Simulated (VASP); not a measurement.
Consider the following.

```
CELL_PARAMETERS angstrom
      0.00000     2.85219     2.85219
      2.85219     0.00000     2.85219
      2.85219     2.85219     0.00000
ATOMIC_POSITIONS crystal
  Li 0.25000 0.25000 0.25000
  Li 0.73685 0.76315 0.73685
  S  0.00000 0.00000 0.00000
```

The numbers are results of PBE GGA, VASP's PBE PAW potentials (set 64) (plane waves; VASP 6.6.1), not measurements. Run with 600 eV cut-off, 8×8×8 Γ-centred mesh, Gaussian smearing of 0.050 eV, potentials Li_sv S.

Q: What does the run give for the energy per atom (σ→0), largest force?

A: 
```
Item                           Result
---------------------  --------------
energy per atom (σ→0)  -3.996 eV/atom
largest force              0.202 eV/Å
```

Total energies compare only between runs with the same potentials, cut-off and functional.

The compound is Li2S in the antifluorite structure. This cell was strained or had an atom moved on purpose.
